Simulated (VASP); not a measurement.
Data:

```xyz
3
Lattice="1.7579 -3.0448 0.0000 1.7579 3.0448 0.0000 0.0000 0.0000 4.1868" Properties=species:S:1:pos:R:3 pbc="T T T"
Pt     0.0000     0.0000     0.0000
S      1.7579     1.0149     1.1794
S      1.7579    -1.0149     3.0074
```

The numbers are results of LDA (Ceperley-Alder, Perdew-Zunger), VASP's LDA PAW potentials (set 64) (plane waves; VASP 6.6.1), not measurements. Run with 500 eV cut-off, 10×10×7 Γ-centred mesh, first-order Methfessel-Paxton smearing of 0.10 eV, potentials Pt S.

Energy and stress use the plane-wave basis of the starting cell.

Task: The ions, cell shape and volume at an external pressure of 20.0 GPa are relaxed. What does this cell relax into?

Result: 
```xyz
3
Lattice="1.7377 -3.0098 0.0000 1.7377 3.0098 0.0000 0.0000 0.0000 4.0439" Properties=species:S:1:pos:R:3 pbc="T T T"
Pt     0.0000     0.0000     0.0000
S      1.7377     1.0033     1.1725
S      1.7377    -1.0033     2.8714
```
Space group P-3m1 (164), at a tolerance of 0.03 Å.

Task: How do energy and volume change from the first to the last step?

Result: The energy (σ→0) changes by +77.0 meV/atom and the volume by -5.6 %, in 10 ionic steps.

The compound is PtS2 in the 1T layered structure. This run relaxes it under an external pressure of 20 GPa. Symmetry was kept, so distortions that lower it aren't found.
